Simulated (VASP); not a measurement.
Computed with PBEsol GGA, VASP's PBE PAW potentials (set 64) (plane waves; VASP).

The input files of a VASP run:

**INCAR**
```
SYSTEM = Te2Pd
PREC = Accurate; ENCUT = 530; LREAL = .FALSE.
LASPH = .TRUE.
EDIFF = 1E-7; NELM = 100; ALGO = Normal
LMAXMIX = 4
ISMEAR = 1; SIGMA = 0.1
GGA = PS
IBRION = 6; NSW = 1; ISIF = 3
POTIM = 0.015; NFREE = 2
LWAVE = .FALSE.; LCHARG = .FALSE.
KBLOWUP = .FALSE.
```

### KPOINTS
```
Automatic mesh
0
Gamma
8 8 6
0 0 0
```

**POSCAR**
```
Te2Pd
4.038620
  0.9999998905   0.0000000000   0.0000000000
 -0.4999999453   0.8660254224   0.0000000000
  0.0000000000   0.0000000000   1.2517492120
Pd Te
1 2
Direct
  1.0000000000   0.0000000000   0.0000000000
  0.3333330000   0.6666670000   0.2672912363
  0.6666670000   0.3333330000   0.7327087637
```

POTCAR, in this order: Pd Te (PBE.64 set). Program: vasp_std.

Output of the run:

**OUTCAR**
```


   1 f  =    5.593606 THz    35.145665 2PiTHz  186.582623 cm-1    23.133287 meV

   2 f  =    5.593606 THz    35.145660 2PiTHz  186.582599 cm-1    23.133284 meV

   3 f  =    5.179218 THz    32.541984 2PiTHz  172.760105 cm-1    21.419513 meV

   4 f  =    4.178377 THz    26.253516 2PiTHz  139.375652 cm-1    17.280371 meV

   5 f  =    1.847871 THz    11.610519 2PiTHz   61.638357 cm-1     7.642179 meV

   6 f  =    1.847871 THz    11.610517 2PiTHz   61.638349 cm-1     7.642178 meV

   7 f/i=    0.000030 THz     0.000189 2PiTHz    0.001006 cm-1     0.000125 meV

   8 f/i=    0.001925 THz     0.012094 2PiTHz    0.064203 cm-1     0.007960 meV

   9 f/i=    0.001925 THz     0.012094 2PiTHz    0.064203 cm-1     0.007960 meV

 ELASTIC MODULI CONTR FROM IONIC RELAXATION (kBar)
 Direction    XX          YY          ZZ          XY          YZ          ZX
 --------------------------------------------------------------------------------
 XX        -459.7027    -23.7648   -224.1840      0.0000    263.1484     -0.0000
 YY         -23.7648   -459.7029   -224.1841      0.0000   -263.1484      0.0000
 ZZ        -224.1840   -224.1841   -207.9084      0.0000     -0.0000      0.0000
 XY           0.0000      0.0000      0.0000   -217.9690      0.0000    263.1484
 YZ         263.1484   -263.1484     -0.0000      0.0000   -317.6924      0.0000
 ZX          -0.0000      0.0000      0.0000    263.1484      0.0000   -317.6923
 --------------------------------------------------------------------------------

 TOTAL ELASTIC MODULI (kBar)
 Direction    XX          YY          ZZ          XY          YZ          ZX
 --------------------------------------------------------------------------------
 XX        1207.0858    659.4454    470.4178     -0.0000    -37.0985      0.0000
 YY         659.4454   1207.0864    470.4179     -0.0000     37.0985     -0.0000
 ZZ         470.4178    470.4179    832.1440     -0.0000     -0.0000      0.0000
 XY          -0.0000     -0.0000     -0.0000    273.8203     -0.0000    -37.0984
 YZ         -37.0985     37.0985     -0.0000     -0.0000    309.2958     -0.0000
 ZX           0.0000     -0.0000      0.0000    -37.0984     -0.0000    309.2955
 --------------------------------------------------------------------------------
```
(Selected blocks of OUTCAR.)

Finite-difference elastic constants of metals are sensitive to mesh and smearing; shear constants can be off by tens of GPa.

The structure comes from a measured Te2Pd entry (P-3m1) of the Crystallography Open Database, whose conditions weren't checked. It was relaxed first.
